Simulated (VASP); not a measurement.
Method: r2SCAN meta-GGA with spin-orbit coupling, VASP's PBE PAW potentials (set 64) (plane waves; VASP).

VASP input:

KPOINTS_OPT:
```
k-points along high-symmetry lines
5
Line-mode
Reciprocal
  0.000000   0.000000   0.000000 ! GAMMA
  0.000000   0.500000   0.000000 ! X

  0.000000   0.500000   0.000000 ! X
  0.500000   0.500000   0.000000 ! M

  0.500000   0.500000   0.000000 ! M
  0.000000   0.000000   0.000000 ! GAMMA

  0.000000   0.000000   0.000000 ! GAMMA
  0.000000   0.000000   0.500000 ! Z

  0.000000   0.000000   0.500000 ! Z
  0.000000   0.500000   0.500000 ! R

  0.000000   0.500000   0.500000 ! R
  0.500000   0.500000   0.500000 ! A

  0.500000   0.500000   0.500000 ! A
  0.000000   0.000000   0.500000 ! Z

  0.000000   0.500000   0.000000 ! X
  0.000000   0.500000   0.500000 ! R

  0.500000   0.500000   0.000000 ! M
  0.500000   0.500000   0.500000 ! A
```

**POSCAR**
```
TePb2S
1
    4.4610361049     0.0000000000     0.0000000000
    0.0000000000     4.4610361049     0.0000000000
    0.0000000000    -0.0000000000     6.2361539795
Te Pb S
1 2 1
Direct
  0.5000000000   0.5000000000   0.0000000000
  0.0000000000   0.0000000000   0.0000000000
  0.5000000000   0.5000000000   0.5000000000
  0.0000000000   0.0000000000   0.5000000000
```

INCAR:
```
SYSTEM = TePb2S
PREC = Accurate; ENCUT = 400; LREAL = F
LASPH = T
EDIFF = 1E-6; NELM = 100; ALGO = Normal
LMAXMIX = 4; LMIXTAU = T
ISMEAR = 0; SIGMA = 0.05
METAGGA = R2SCAN; GGA_COMPAT = F
MAGMOM = 0 0 0 0 0 0 0 0 0 0 0 0
LSORBIT = T
LWAVE = F; LCHARG = F
```

KPOINTS:
```
Automatic mesh
0
Gamma
5 5 3
0 0 0
```

POTCAR, in this order: Te Pb_d S (PBE.64 set). Program: vasp_ncl.

Output

### OSZICAR
```
       N       E                     dE             d eps       ncg     rms          rms(c)
DAV:   1     0.281340265525E+03    0.28134E+03   -0.15693E+04  1152   0.144E+03
DAV:   2    -0.104145962539E+03   -0.38549E+03   -0.37361E+03  1184   0.432E+02
DAV:   3    -0.155198117622E+03   -0.51052E+02   -0.49025E+02  1464   0.188E+02
DAV:   4    -0.158292454557E+03   -0.30943E+01   -0.30475E+01  1432   0.505E+01
DAV:   5    -0.158433080669E+03   -0.14063E+00   -0.14044E+00  1704   0.103E+01    0.610E+00
DAV:   6    -0.150031590675E+03    0.84015E+01   -0.42499E+00  1560   0.330E+01    0.487E+00
DAV:   7    -0.148463890925E+03    0.15677E+01   -0.10844E+00  1296   0.909E+00    0.293E+00
DAV:   8    -0.148534473801E+03   -0.70583E-01   -0.11757E+00  1344   0.719E+00    0.115E+00
DAV:   9    -0.148669670607E+03   -0.13520E+00   -0.21279E-01  1264   0.381E+00    0.845E-01
DAV:  10    -0.148693689571E+03   -0.24019E-01   -0.26258E-02  1432   0.101E+00    0.474E-01
DAV:  11    -0.148877144826E+03   -0.18346E+00   -0.15352E-01  1232   0.302E+00    0.167E-01
DAV:  12    -0.148865983566E+03    0.11161E-01   -0.28305E-02  1472   0.114E+00    0.258E-01
DAV:  13    -0.148878509806E+03   -0.12526E-01   -0.10242E-02  1288   0.749E-01    0.160E-01
DAV:  14    -0.148878393084E+03    0.11672E-03   -0.24305E-03  1280   0.356E-01    0.103E-01
DAV:  15    -0.148879850212E+03   -0.14571E-02   -0.85059E-04  1392   0.232E-01    0.422E-02
DAV:  16    -0.148880513216E+03   -0.66300E-03   -0.13204E-03  1296   0.247E-01    0.391E-02
DAV:  17    -0.148880402315E+03    0.11090E-03   -0.11555E-04  1472   0.786E-02    0.399E-02
DAV:  18    -0.148880449611E+03   -0.47296E-04   -0.19992E-05  1392   0.333E-02    0.238E-02
DAV:  19    -0.148880570125E+03   -0.12051E-03   -0.42072E-05  1400   0.589E-02    0.626E-03
DAV:  20    -0.148880605180E+03   -0.35054E-04   -0.98858E-06  1248   0.253E-02    0.361E-03
DAV:  21    -0.148880616339E+03   -0.11159E-04   -0.44566E-06  1216   0.177E-02    0.277E-03
DAV:  22    -0.148880616672E+03   -0.33280E-06   -0.86284E-07   848   0.837E-03
   1 F= -.14888062E+03 E0= -.14888062E+03  d E =-.427718E-16  mag=     0.0000     0.0000     0.0000
       N       E                     dE             ncg
       N       E                     dE             ncg
       N       E                     dE             ncg
       N       E                     dE             ncg
```

OUTCAR:
```
------------------------ aborting loop because EDIFF is reached ----------------------------------------
  FORCE on cell =-STRESS in cart. coord.  units (eV):
  Direction    XX          YY          ZZ          XY          YZ          ZX
  --------------------------------------------------------------------------------------
  Total       -0.0265099     -0.0265099     -0.2147478      0.0000000      0.0000000      0.0000000
  in kB       -0.3422396     -0.3422396     -2.7723684      0.0000000      0.0000000      0.0000000
  external PRESSURE =      -1.1522825 kB  Pullay stress =       0.0000000 kB
  volume of cell :      124.10
      direct lattice vectors                 reciprocal lattice vectors
     4.461036105  0.000000000  0.000000000     0.224163171  0.000000000  0.000000000
     0.000000000  4.461036105  0.000000000     0.000000000  0.224163171  0.000000000
     0.000000000  0.000000000  6.236153980     0.000000000  0.000000000  0.160355245
 POSITION                                       TOTAL-FORCE (eV/Angst)
 -----------------------------------------------------------------------------------
      2.23052      2.23052      0.00000         0.000000      0.000000      0.000000
      0.00000      0.00000      0.00000         0.000000      0.000000      0.000000
      2.23052      2.23052      3.11808         0.000000      0.000000      0.000000
      0.00000      0.00000      3.11808         0.000000      0.000000      0.000000
 -----------------------------------------------------------------------------------
    total drift:                                0.000000      0.000000      0.000000
  FREE ENERGIE OF THE ION-ELECTRON SYSTEM (eV)
  ---------------------------------------------------
  free  energy   TOTEN  =      -148.8806166718 eV

  energy  without entropy=     -148.8806166718  energy(sigma->0) =     -148.88061667

 Ion:    1  E_soc:     -0.1994000

 Ion:    2  E_soc:     -0.8120502

 Ion:    3  E_soc:     -0.7942122

 Ion:    4  E_soc:     -0.0024689
```
(Selected blocks of OUTCAR.)

The structure comes from a computed database's TePb2S entry (P4/mmm); how it stands against other phases isn't given here. It was relaxed first.
